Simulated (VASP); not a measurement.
Output of a VASP run:

**OSZICAR**
```
       N       E                     dE             d eps       ncg     rms          rms(c)
DAV:   1     0.407080823743E+03    0.40708E+03   -0.22630E+04  1536   0.170E+03
DAV:   2    -0.199602180632E+02   -0.42704E+03   -0.42063E+03  2016   0.552E+02
DAV:   3    -0.481248495775E+02   -0.28165E+02   -0.28102E+02  2544   0.127E+02
DAV:   4    -0.491277610940E+02   -0.10029E+01   -0.10021E+01  2464   0.209E+01
DAV:   5    -0.491480508636E+02   -0.20290E-01   -0.20289E-01  2272   0.258E+00    0.193E+01
DAV:   6    -0.409888674064E+02    0.81592E+01   -0.49997E+01  2328   0.507E+01    0.865E+00
DAV:   7    -0.407600638509E+02    0.22880E+00   -0.42262E+00  2184   0.146E+01    0.461E+00
DAV:   8    -0.407397157773E+02    0.20348E-01   -0.53089E-01  2848   0.644E+00    0.116E+00
DAV:   9    -0.407295176131E+02    0.10198E-01   -0.72807E-02  2272   0.243E+00    0.614E-01
DAV:  10    -0.407302513608E+02   -0.73375E-03   -0.14721E-02  2136   0.100E+00    0.844E-02
DAV:  11    -0.407302088137E+02    0.42547E-04   -0.11145E-03  2512   0.251E-01    0.525E-02
DAV:  12    -0.407302268178E+02   -0.18004E-04   -0.41391E-05  2392   0.501E-02    0.279E-02
DAV:  13    -0.407302412102E+02   -0.14392E-04   -0.16705E-05  2408   0.376E-02    0.899E-03
DAV:  14    -0.407302410950E+02    0.11522E-06   -0.15994E-06  2624   0.973E-03    0.173E-03
DAV:  15    -0.407302410132E+02    0.81857E-07   -0.83323E-08  1496   0.262E-03
   1 F= -.40730241E+02 E0= -.40730241E+02  d E =0.000000E+00
```

OUTCAR:
```
------------------------ aborting loop because EDIFF is reached ----------------------------------------
  FORCE on cell =-STRESS in cart. coord.  units (eV):
  Direction    XX          YY          ZZ          XY          YZ          ZX
  --------------------------------------------------------------------------------------
  Total       -0.0108790     -0.0108790     -0.0152143      0.0000000     -0.0000000      0.0000000
  in kB       -0.2715269     -0.2715269     -0.3797328      0.0000000     -0.0000001      0.0000000
  external PRESSURE =      -0.3075955 kB  Pullay stress =       0.0000000 kB
  volume of cell :       64.19
      direct lattice vectors                 reciprocal lattice vectors
     2.828694554  1.633147858  2.315912326     0.176759983  0.102052426  0.143931744
    -2.828694554  1.633147858  2.315912326    -0.176759983  0.102052426  0.143931744
     0.000000000 -3.266294739  2.315912335     0.000000000 -0.204104850  0.143931787
 POSITION                                       TOTAL-FORCE (eV/Angst)
 -----------------------------------------------------------------------------------
      0.00000      0.00000      6.84871         0.000000     -0.000000     -0.011694
      0.00000      0.00000      3.44642         0.000000     -0.000000     -0.008924
      1.41024      0.81420      4.42727         0.001916      0.001106      0.006873
     -1.41024      0.81420      4.42727        -0.001916      0.001106      0.006873
      0.00000     -1.62841      4.42727         0.000000     -0.002212      0.006873
 -----------------------------------------------------------------------------------
    total drift:                               -0.000000     -0.000012      0.002005
  FREE ENERGIE OF THE ION-ELECTRON SYSTEM (eV)
  ---------------------------------------------------
  free  energy   TOTEN  =       -40.7302410132 eV

  energy  without entropy=      -40.7302410132  energy(sigma->0) =      -40.73024101

 total charge

# of ion       s       p       d       tot
------------------------------------------
    1        1.960   5.584   0.047   7.591
    2        2.213   6.141   2.083  10.437
    3        1.564   3.473   0.000   5.038
    4        1.564   3.473   0.000   5.038
    5        1.564   3.473   0.000   5.038
--------------------------------------------------
tot          8.865  22.146   2.130  33.141
```
(Selected blocks of OUTCAR.)

File POSCAR:
```
KNbO3
1
    2.8286945535     1.6331478579     2.3159123265
   -2.8286945535     1.6331478579     2.3159123265
   -0.0000000000    -3.2662947390     2.3159123351
K Nb O
1 1 3
Direct
  0.9857468374   0.9857468374   0.9857468374
  0.4960493660   0.4960493660   0.4960493660
  0.9695903309   0.4710417328   0.4710417328
  0.4710417328   0.9695903309   0.4710417328
  0.4710417328   0.4710417328   0.9695903309
```

Problem. Write an INCAR and KPOINTS that could have produced this output.

Solution. One answer among several that fit: the input of the run itself, PBEsol GGA, plane waves, VASP's PBE PAW potentials (set 64).

File KPOINTS:
```
Automatic mesh
0
Gamma
6 6 6
0 0 0
```

### INCAR
```
SYSTEM = KNbO3
PREC = Accurate
ENCUT = 520
EDIFF = 1E-7
NELM = 100
ALGO = Normal
LREAL = .FALSE.
LASPH = .TRUE.
ISMEAR = -5
GGA = PS
LMAXMIX = 4
LWAVE = .FALSE.
LCHARG = .TRUE.
LORBIT = 11
NEDOS = 601
ISIF = 2
LEFG = .TRUE.
```

POTCAR, in this order: K_sv Nb_sv O (PBE.64 set). Program: vasp_std.

The structure comes from a computed database's KNbO3 entry (R3m); how it stands against other phases isn't given here. It was relaxed first.
